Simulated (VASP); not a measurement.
CoPt (L1_0): the formation energy from VASP (plane waves, PAW) at several levels of theory. The references are the elements' solids at the same level; no temperature or zero-point terms are added. Spin-orbit coupling is left out, though Pt is heavy; much of its effect on the energy cancels between the compound and solid Pt, but not all.

| level | formation energy (eV/atom) |
|---|---|
| LDA | -0.048 |
| PBE | -0.092 |
| PBEsol | -0.076 |
| r2SCAN | -0.156 |

The cell of the LDA run:

```yaml
crystal:
  lattice:
    - [2.63692, 0.00000, 0.00000]
    - [0.00000, 2.63692, 0.00000]
    - [0.00000, 0.00000, 3.61839]
  atoms:
    - { symbol: Co, position: [0.00000, 0.00000, 0.00000], spin: 1.7 }
    - { symbol: Pt, position: [0.50000, 0.50000, 0.50000], spin: 0.4 }
```

Only levels that ran to the end are used. Left out are those held back, those with too coarse a band path, GW runs whose mesh misses a band edge, hybrids' fits of cells that aren't cubic and levels without matching references; a question may draw on a part of the rest.
